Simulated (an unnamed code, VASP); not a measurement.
# BiB in two plane-wave programs, part 2 of 2

One calculation is typed for both programs; each brings its own data sets. How far apart do they land? The cell is generated by rule, not measured, and may not be a known phase. The cell is taken from a series of runs on this material, whose earlier steps may have relaxed, scaled, displaced or heated it; both programs get it as it stands.

VASP 6.6.1 and the unnamed code.

So far: Starting point; the unnamed code: zone-centre phonons, LDA.

### Step 3. VASP: zone-centre phonons, LDA

Level of this step: LDA; plane waves and PAW (B, Bi_d); invented cell (VASP).

The same cell, functional (in two slightly different forms), mesh and smearing now go to VASP, with its own data sets.

Lines of VASP's logs that name or quote its potential files are left out.

The input, INCAR:

```
SYSTEM = BiB
PREC = Accurate
ENCUT = 500
EDIFF = 1E-08
NELM = 120
ISMEAR = 1
SIGMA = 0.15
LREAL = .FALSE.
ALGO = Normal
GGA = PW92
NBANDS = 24
LORBIT = 11
LWAVE = .FALSE.
LCHARG = .FALSE.
ISIF = 2
IBRION = 8
LASPH = .TRUE.
GGA_COMPAT = .FALSE.
EFERMI = MIDGAP
KPAR = 2
```

The input, POSCAR:

```
BiB
1.0
    3.8089079389      0.0000000000      0.0000000000
   -1.9044539695      3.2986110358      0.0000000000
    0.0000000000      0.0000000000      6.2805465557
B Bi
2 2
Direct
    0.3333333334      0.6666666668      0.1676775033
    0.6666666668      0.3333333334      0.6676775033
    0.6666666668      0.3333333334      0.2931654767
    0.3333333334      0.6666666668      0.7931654767
```

The input, KPOINTS:

```
Automatic mesh
0
Gamma
9 9 6
0 0 0
```

Potentials, in the order of the species: B and Bi_d (LDA family, release 64).

Command:

```
$ mpirun -np 2 vasp_std
```

Numbers of over 12 decimals in the logs are rounded to 6 here.

Log:

```text
[banner, memory and clock lines left out]
running    2 mpi-ranks, on    1 nodes
 distrk:  each k-point on    1 cores,    2 groups
 distr:  one band on    1 cores,    1 groups

 POSCAR found type information on POSCAR B Bi
 POSCAR found :  2 types and       4 ions
|                                                                             |
|               ----> ADVICE to this user running VASP <----                  |
|                                                                             |
|     You enforced a specific xc type in the INCAR file but a different       |
|     [... a line on the potential file left out ...]
|     I HOPE YOU KNOW WHAT YOU ARE DOING!                                     |
|                                                                             |

 LDA part: xc-table for (Slater(with rela. corr.)+PW92), standard interpolation
 POSCAR, INCAR and KPOINTS ok, starting setup
 FFT: planning ... GRIDC
 FFT: planning ... GRID_SOFT
 FFT: planning ... GRID
 WAVECAR not read
 entering main loop
       N       E                     dE             d eps       ncg     rms          rms(c)
DAV:   1     0.352890606766E+03    0.35289E+03   -0.18560E+04  2304   0.173E+03
DAV:   2     0.834849577594E+01   -0.34454E+03   -0.33764E+03  2416   0.461E+02
DAV:   3    -0.215416551661E+02   -0.29890E+02   -0.29581E+02  2968   0.149E+02
DAV:   4    -0.224818067953E+02   -0.94015E+00   -0.93916E+00  2800   0.294E+01
DAV:   5    -0.225205281100E+02   -0.38721E-01   -0.38737E-01  3392   0.529E+00    0.563E+00
DAV:   6    -0.209164342184E+02    0.16041E+01   -0.45663E+00  2952   0.117E+01    0.194E+00
DAV:   7    -0.208509671170E+02    0.65467E-01   -0.54071E-01  2776   0.323E+00    0.999E-01
DAV:   8    -0.208314727776E+02    0.19494E-01   -0.71438E-02  3168   0.217E+00    0.194E-01
DAV:   9    -0.208295494741E+02    0.19233E-02   -0.95031E-03  3328   0.820E-01    0.690E-02
DAV:  10    -0.208295916273E+02   -0.42153E-04   -0.86916E-04  3112   0.233E-01    0.280E-02
DAV:  11    -0.208295885886E+02    0.30387E-05   -0.98686E-05  3320   0.909E-02    0.618E-03
DAV:  12    -0.208295880944E+02    0.49424E-06   -0.59858E-06  3120   0.166E-02    0.142E-03
DAV:  13    -0.208295881448E+02   -0.50406E-07   -0.24159E-07  2912   0.377E-03    0.334E-04
DAV:  14    -0.208295881474E+02   -0.25384E-08   -0.17086E-08  2120   0.166E-03
   1 F= -.20829588E+02 E0= -.20829678E+02  d E =0.268426E-03
 Linear response reoptimize wavefunctions to high precision
DAV:   1    -0.208295881476E+02   -0.21419E-09   -0.39465E-09  2216   0.501E-04
DAV:   2    -0.208295881476E+02   -0.34561E-10   -0.49075E-10  1712   0.222E-04
 Linear response DOF=           4
 Linear response progress:
  Degree of freedom:   1/  4
       N       E                     dE             d eps       ncg     rms          rms(c)
RMM:   1    -0.456499713395E-01   -0.45650E-01   -0.21628E-02 21267   0.125E+00
RMM:   2    -0.399262004020E-01    0.57238E-02   -0.32408E-03 18751   0.409E-01    0.793E-02
RMM:   3    -0.400729649258E-01   -0.14676E-03   -0.43016E-04 21151   0.127E-01    0.400E-02
RMM:   4    -0.402941926176E-01   -0.22123E-03   -0.12299E-04 21032   0.627E-02    0.746E-03
RMM:   5    -0.402757937126E-01    0.18399E-04   -0.65598E-06 23327   0.193E-02    0.215E-03
RMM:   6    -0.402727999859E-01    0.29937E-05   -0.68802E-07 23145   0.600E-03    0.506E-04
RMM:   7    -0.402712337001E-01    0.15663E-05   -0.88016E-07 23863   0.270E-03    0.322E-04
RMM:   8    -0.402714635457E-01   -0.22985E-06    0.15635E-08 24136   0.833E-04    0.941E-05
RMM:   9    -0.402716918050E-01   -0.22826E-06    0.18617E-07 24002   0.273E-04    0.350E-05
RMM:  10    -0.402717014249E-01   -0.96198E-08   -0.12878E-07 23699   0.115E-04    0.108E-05
RMM:  11    -0.402717117552E-01   -0.10330E-07   -0.13930E-07 24221   0.710E-05    0.267E-06
RMM:  12    -0.402717109193E-01    0.83594E-09   -0.44645E-08 24213   0.396E-05    0.770E-07
 first order change of Fermi-energy  -0.33447E-04
 force on displaced ion       1 direction 1 : -10.782   0.000   0.000
 Linear response progress:
  Degree of freedom:   2/  4
       N       E                     dE             d eps       ncg     rms          rms(c)
RMM:   1    -0.502054402225E-01   -0.50205E-01   -0.25353E-02  6707   0.131E+00
RMM:   2    -0.433810886733E-01    0.68244E-02   -0.53640E-03  4754   0.527E-01    0.835E-02
RMM:   3    -0.432963952656E-01    0.84693E-04   -0.13946E-03  4996   0.198E-01    0.404E-02
RMM:   4    -0.433479477323E-01   -0.51552E-04   -0.12326E-04  5549   0.735E-02    0.150E-02
RMM:   5    -0.434131145536E-01   -0.65167E-04   -0.11186E-04  5203   0.299E-02    0.438E-03
RMM:   6    -0.434076185988E-01    0.54960E-05   -0.58718E-05  5816   0.132E-02    0.142E-03
RMM:   7    -0.433977733955E-01    0.98452E-05   -0.21322E-05  5314   0.457E-03    0.500E-04
RMM:   8    -0.433950062363E-01    0.27672E-05   -0.39362E-06  5551   0.207E-03    0.149E-04
RMM:   9    -0.433944492842E-01    0.55695E-06    0.44660E-07  5864   0.812E-04    0.492E-05
RMM:  10    -0.433946135019E-01   -0.16422E-06   -0.59749E-07  5844   0.303E-04    0.136E-05
RMM:  11    -0.433945597837E-01    0.53718E-07    0.53249E-07  6115   0.139E-04    0.695E-06
RMM:  12    -0.433945596646E-01    0.11911E-09    0.65218E-07  5911   0.645E-05    0.305E-06
RMM:  13    -0.433945344308E-01    0.25234E-07    0.78936E-07  5827   0.370E-05    0.511E-07
RMM:  14    -0.433945368452E-01   -0.24144E-08    0.88013E-07  5523   0.258E-05    0.326E-07
RMM:  15    -0.433945345676E-01    0.22776E-08    0.83104E-07  4221   0.219E-05    0.100E-07
RMM:  16    -0.433945345709E-01   -0.33171E-11    0.88278E-07  2808   0.204E-05    0.918E-08
 first order change of Fermi-energy  -0.28594E+01
 force on displaced ion       1 direction 3 :  -0.000   0.000 -11.819
 Linear response progress:
  Degree of freedom:   3/  4
       N       E                     dE             d eps       ncg     rms          rms(c)
RMM:   1    -0.322661568242E+00   -0.32266E+00    0.44169E-01 15459   0.899E+00
RMM:   2    -0.329646436406E+00   -0.69849E-02   -0.23170E-02 19745   0.116E+00    0.679E-02
RMM:   3    -0.329739513591E+00   -0.93077E-04   -0.20753E-03 22827   0.327E-01    0.410E-02
RMM:   4    -0.329433204224E+00    0.30631E-03   -0.25890E-05 21741   0.104E-01    0.582E-03
RMM:   5    -0.329478591971E+00   -0.45388E-04    0.29209E-05 22337   0.345E-02    0.349E-03
RMM:   6    -0.329513228728E+00   -0.34637E-04    0.11040E-05 22621   0.159E-02    0.765E-04
RMM:   7    -0.329511037734E+00    0.21910E-05    0.24261E-06 23425   0.595E-03    0.477E-04
RMM:   8    -0.329507755582E+00    0.32822E-05   -0.15465E-06 23441   0.208E-03    0.395E-05
RMM:   9    -0.329507754549E+00    0.10330E-08   -0.31896E-06 24022   0.874E-04    0.261E-05
RMM:  10    -0.329507761305E+00   -0.67554E-08   -0.24131E-06 24169   0.467E-04    0.820E-06
RMM:  11    -0.329507633220E+00    0.12808E-06   -0.92456E-07 24278   0.287E-04    0.291E-06
RMM:  12    -0.329507597754E+00    0.35466E-07   -0.72370E-07 24624   0.200E-04    0.137E-06
RMM:  13    -0.329507559811E+00    0.37943E-07   -0.72977E-07 24265   0.154E-04    0.940E-07
RMM:  14    -0.329507529120E+00    0.30691E-07   -0.41621E-07 27232   0.129E-04    0.394E-07
RMM:  15    -0.329507517236E+00    0.11883E-07   -0.35776E-07 24500   0.115E-04    0.223E-07
RMM:  16    -0.329507502376E+00    0.14861E-07   -0.26473E-07 23459   0.109E-04    0.126E-07
RMM:  17    -0.329507502544E+00   -0.16796E-09   -0.21233E-07 21897   0.105E-04    0.962E-08
 first order change of Fermi-energy   0.19373E-04
 force on displaced ion       3 direction 1 : -11.414  -0.000  -0.000
 Linear response progress:
  Degree of freedom:   4/  4
       N       E                     dE             d eps       ncg     rms          rms(c)
RMM:   1    -0.353660102481E+00   -0.35366E+00    0.47653E-01  3947   0.900E+00
RMM:   2    -0.360123757892E+00   -0.64637E-02   -0.24829E-02  5042   0.120E+00    0.738E-02
RMM:   3    -0.360042372747E+00    0.81385E-04   -0.15930E-03  5619   0.348E-01    0.429E-02
RMM:   4    -0.359729239051E+00    0.31313E-03   -0.23496E-04  5501   0.123E-01    0.949E-03
RMM:   5    -0.359723756741E+00    0.54823E-05    0.20649E-04  5898   0.424E-02    0.447E-03
RMM:   6    -0.359766560519E+00   -0.42804E-04    0.43760E-06  5257   0.175E-02    0.131E-03
RMM:   7    -0.359769804591E+00   -0.32441E-05   -0.59910E-06  5804   0.879E-03    0.588E-04
RMM:   8    -0.359773323688E+00   -0.35191E-05   -0.25944E-05  5866   0.282E-03    0.327E-04
RMM:   9    -0.359769698474E+00    0.36252E-05   -0.72900E-06  5971   0.112E-03    0.121E-04
RMM:  10    -0.359769093834E+00    0.60464E-06   -0.16271E-06  5467   0.555E-04    0.219E-05
RMM:  11    -0.359768877426E+00    0.21641E-06    0.23703E-06  6172   0.325E-04    0.972E-06
RMM:  12    -0.359769264435E+00   -0.38701E-06   -0.10270E-07  6104   0.203E-04    0.403E-06
RMM:  13    -0.359769252951E+00    0.11484E-07    0.10984E-06  6259   0.153E-04    0.142E-06
RMM:  14    -0.359769281879E+00   -0.28928E-07    0.55068E-07  5905   0.126E-04    0.805E-07
RMM:  15    -0.359769320075E+00   -0.38196E-07    0.64210E-08  6438   0.112E-04    0.361E-07
RMM:  16    -0.359769327902E+00   -0.78270E-08    0.65506E-08  6453   0.105E-04    0.258E-07
 first order change of Fermi-energy   0.28628E+01
 force on displaced ion       3 direction 3 :  -0.000   0.000 -15.165
 Linear response finished
```

OUTCAR, selected parts (step 3):

```text
ion  position               nearest neighbor table
   1  0.333  0.667  0.168-   3 2.34   3 2.34   3 2.34   4 2.35
   2  0.667  0.333  0.668-   4 2.34   4 2.34   4 2.34   3 2.35
   3  0.667  0.333  0.293-   1 2.34   1 2.34   1 2.34   2 2.35   4 3.83   4 3.83   4 3.83   4 3.83
                             4 3.83   4 3.83
   4  0.333  0.667  0.793-   2 2.34   2 2.34   2 2.34   1 2.35   3 3.83   3 3.83   3 3.83   3 3.83
                             3 3.83   3 3.83

  LATTYP: Found a hexagonal cell.
 ALAT       =     3.8089079389
 C/A-ratio  =     1.6489100436

 Subroutine GETGRP returns: Found 12 space group operations
 (whereof  6 operations were pure point group operations)

The static configuration has the point symmetry C_3v.
 The point group associated with its full space group is C_6v.

 Found     48 irreducible k-points:

   k-points           NKPTS =     48   k-points in BZ     NKDIM =     48   number of bands    NBANDS=     24

   dimension x,y,z NGX =    28 NGY =   28 NGZ =   48
   dimension x,y,z NGXF=    56 NGYF=   56 NGZF=   96

   ENCUT  =  500.0 eV  36.75 Ry    6.06 a.u.   6.94  6.94 11.45*2*pi/ulx,y,z

   NELECT =      36.0000    total number of electrons

 k-points in reciprocal lattice and weights: Automatic mesh
   0.00000000  0.00000000  0.00000000       0.002
   0.11111111  0.00000000  0.00000000       0.012
   0.22222222 -0.00000000  0.00000000       0.012
   0.33333333  0.00000000  0.00000000       0.012
   0.44444444 -0.00000000  0.00000000       0.012
   0.11111111  0.11111111  0.00000000       0.012
   0.22222222  0.11111111  0.00000000       0.025
   0.33333333  0.11111111  0.00000000       0.025
   0.44444444  0.11111111  0.00000000       0.012
[...]
0.33333333  0.22222222  0.50000000       0.025
   0.33333333  0.33333333  0.50000000       0.004

 average (electrostatic) potential at core
       1 -31.2318       2 -31.2318       3-103.6960       4-103.6960

  Total        0.0123463      0.0123463      0.0122367     -0.0000000      0.0000000      0.0000000
  in kB        0.2506794      0.2506794      0.2484549     -0.0000000      0.0000000      0.0000000
  external PRESSURE =       0.2499379 kB  Pullay stress =       0.0000000 kB

  energy-cutoff  :      500.00
  volume of cell :       78.91
      direct lattice vectors                 reciprocal lattice vectors
     3.808907939  0.000000000  0.000000000     0.262542444  0.151578951  0.000000000
    -1.904453970  3.298611036  0.000000000     0.000000000  0.303157902  0.000000000
     0.000000000  0.000000000  6.280546556     0.000000000  0.000000000  0.159221812

 POSITION                                       TOTAL-FORCE (eV/Angst)
 -----------------------------------------------------------------------------------
     -0.00000      2.19907      1.05311         0.000000     -0.000000      0.000072
      1.90445      1.09954      4.19338        -0.000000      0.000000      0.000072
      1.90445      1.09954      1.84124         0.000000      0.000000     -0.000072
     -0.00000      2.19907      4.98151        -0.000000     -0.000000     -0.000072
 -----------------------------------------------------------------------------------
    total drift:                               -0.000001     -0.000001     -0.000163

 Eigenvectors and eigenvalues of the dynamical matrix
 ----------------------------------------------------

   1 f  =   16.917110 THz   106.293335 2PiTHz  564.294040 cm-1    69.963513 meV
             X         Y         Z           dx          dy          dz
     -0.000000  2.199074  1.053106     0.000000    0.000000    0.707053
      1.904454  1.099537  4.193380     0.000000    0.000000   -0.707053
      1.904454  1.099537  1.841239    -0.000000   -0.000000    0.008694
     -0.000000  2.199074  4.981513    -0.000000   -0.000000   -0.008694

   2 f  =   16.305688 THz   102.451660 2PiTHz  543.899213 cm-1    67.434878 meV
             X         Y         Z           dx          dy          dz
     -0.000000  2.199074  1.053106    -0.312841    0.614450    0.000000
      1.904454  1.099537  4.193380    -0.312841    0.614450    0.000000
      1.904454  1.099537  1.841239     0.071136   -0.139718   -0.000000
     -0.000000  2.199074  4.981513     0.071136   -0.139718   -0.000000

   3 f  =   16.305688 THz   102.451660 2PiTHz  543.899213 cm-1    67.434878 meV
             X         Y         Z           dx          dy          dz
     -0.000000  2.199074  1.053106     0.614450    0.312841    0.000000
      1.904454  1.099537  4.193380     0.614450    0.312841    0.000000
      1.904454  1.099537  1.841239    -0.139718   -0.071136   -0.000000
     -0.000000  2.199074  4.981513    -0.139718   -0.071136   -0.000000

   4 f  =   16.157957 THz   101.523441 2PiTHz  538.971447 cm-1    66.823913 meV
             X         Y         Z           dx          dy          dz
     -0.000000  2.199074  1.053106    -0.000000    0.000000   -0.689496
      1.904454  1.099537  4.193380    -0.000000    0.000000   -0.689496
      1.904454  1.099537  1.841239     0.000000   -0.000000    0.156829
     -0.000000  2.199074  4.981513     0.000000   -0.000000    0.156829

   5 f  =   15.658886 THz    98.387683 2PiTHz  522.324217 cm-1    64.759920 meV
             X         Y         Z           dx          dy          dz
     -0.000000  2.199074  1.053106     0.313775   -0.616294   -0.000000
      1.904454  1.099537  4.193380    -0.313775    0.616294   -0.000000
      1.904454  1.099537  1.841239    -0.066877    0.131354    0.000000
     -0.000000  2.199074  4.981513     0.066877   -0.131354    0.000000

   6 f  =   15.658886 THz    98.387683 2PiTHz  522.324217 cm-1    64.759920 meV
             X         Y         Z           dx          dy          dz
     -0.000000  2.199074  1.053106    -0.616294   -0.313775   -0.000000
      1.904454  1.099537  4.193380     0.616294    0.313775    0.000000
      1.904454  1.099537  1.841239     0.131354    0.066877    0.000000
     -0.000000  2.199074  4.981513    -0.131354   -0.066877    0.000000

   7 f  =    4.752575 THz    29.861309 2PiTHz  158.528834 cm-1    19.655062 meV
             X         Y         Z           dx          dy          dz
     -0.000000  2.199074  1.053106     0.000000    0.000000   -0.008694
      1.904454  1.099537  4.193380    -0.000000   -0.000000    0.008694
      1.904454  1.099537  1.841239     0.000000    0.000000    0.707053
     -0.000000  2.199074  4.981513    -0.000000   -0.000000   -0.707053

   8 f  =    1.762155 THz    11.071947 2PiTHz   58.779169 cm-1     7.287685 meV
             X         Y         Z           dx          dy          dz
     -0.000000  2.199074  1.053106     0.066809   -0.131388   -0.000000
      1.904454  1.099537  4.193380    -0.066809    0.131388   -0.000000
      1.904454  1.099537  1.841239     0.313460   -0.616455   -0.000000
     -0.000000  2.199074  4.981513    -0.313460    0.616455   -0.000000

   9 f  =    1.762155 THz    11.071947 2PiTHz   58.779169 cm-1     7.287685 meV
             X         Y         Z           dx          dy          dz
     -0.000000  2.199074  1.053106     0.131388    0.066809    0.000000
      1.904454  1.099537  4.193380    -0.131388   -0.066809    0.000000
      1.904454  1.099537  1.841239     0.616455    0.313460    0.000000
     -0.000000  2.199074  4.981513    -0.616455   -0.313460    0.000000

  10 f/i=    0.000121 THz     0.000762 2PiTHz    0.004044 cm-1     0.000501 meV
             X         Y         Z           dx          dy          dz
     -0.000000  2.199074  1.053106     0.000000    0.000000   -0.156829
      1.904454  1.099537  4.193380     0.000000    0.000000   -0.156829
      1.904454  1.099537  1.841239     0.000000    0.000000   -0.689496
     -0.000000  2.199074  4.981513     0.000000    0.000000   -0.689496

  11 f/i=    0.000938 THz     0.005896 2PiTHz    0.031300 cm-1     0.003881 meV
             X         Y         Z           dx          dy          dz
     -0.000000  2.199074  1.053106     0.011095    0.156391    0.000000
      1.904454  1.099537  4.193380     0.011095    0.156391    0.000000
      1.904454  1.099537  1.841239     0.048793    0.687777    0.000000
     -0.000000  2.199074  4.981513     0.048793    0.687777    0.000000

  12 f/i=    0.000938 THz     0.005896 2PiTHz    0.031300 cm-1     0.003881 meV
             X         Y         Z           dx          dy          dz
     -0.000000  2.199074  1.053106    -0.156391    0.011095   -0.000000
      1.904454  1.099537  4.193380    -0.156391    0.011095   -0.000000
      1.904454  1.099537  1.841239    -0.687777    0.048793   -0.000000
     -0.000000  2.199074  4.981513    -0.687777    0.048793   -0.000000

 ELASTIC MODULI CONTR FROM IONIC RELAXATION (kBar)
 Direction    XX          YY          ZZ          XY          YZ          ZX
 --------------------------------------------------------------------------------
 XX        -205.3059     84.5163    104.7424      0.0000     -0.0000      0.0000
 YY          84.5163   -205.3059    104.7424      0.0000      0.0000     -0.0000
 ZZ         104.7424    104.7424   -181.6541     -0.0000     -0.0000      0.0000
 XY           0.0000      0.0000     -0.0000   -144.9111     -0.0000     -0.0000
 YZ          -0.0000     -0.0000     -0.0000     -0.0000    -67.9087      0.0000
 ZX           0.0000     -0.0000      0.0000     -0.0000      0.0000    -80.4651
 --------------------------------------------------------------------------------
```

The gap is under twice the smearing width, so the edge states are partly filled and the run can't tell a small gap from a semimetal. Methfessel-Paxton smearing is not meant for a cell with a gap.

### Step 4. Side by side

Known differences besides the potentials themselves: the cutoff is 420 eV in the unnamed code and 500 eV in VASP; VASP's log shows a relativistic correction to its local exchange, the unnamed code's none. Total energies have different zeros and are not compared.

The two programs side by side:

| quantity | unnamed code | VASP | difference |
| --- | --- | --- | --- |
| optical mode 1 to 2 (cm⁻¹) | 58.7 | 58.8 | -0.13 % |
| optical mode 3 (cm⁻¹) | 157.7 | 158.5 | -0.50 % |
| optical mode 4 to 5 (cm⁻¹) | 522.3 | 522.3 | +0.00 % |
| optical mode 6 (cm⁻¹) | 538.8 | 539.0 | -0.04 % |
| optical mode 7 to 8 (cm⁻¹) | 544.1 | 543.9 | +0.04 % |
| optical mode 9 (cm⁻¹) | 564.6 | 564.3 | +0.05 % |

Modes are paired by rising frequency, not by their patterns, so a pair may set unlike modes beside each other; they are those without the splitting of longitudinal modes.

### Step 5. Summary of results

* r.m.s. difference of the optical zone-centre modes, each program's sorted by frequency (zone-centre phonons, LDA): 0.30 cm⁻¹

**Reading.** The r.m.s. difference of the optical zone-centre modes, each program's sorted by frequency is 0.30 cm⁻¹ (zone-centre phonons, LDA). How closely two codes agree says nothing of how well the functional describes the real material.

[Lines on the potential files, build, host, timing and source positions are cut from VASP's logs without a mark.]

[Logs are printed without paths, hosts, clocks, repeated set-up lines and the standing remarks that a program may print on its own settings, such as how far it seeks lower states.]

[Hosts, paths, dates, database ids (printed as entryN), source tags and the programs' standing remarks are cut or masked in the printed files.]

[VASP runs that did not converge can be left out without a line of their own.]
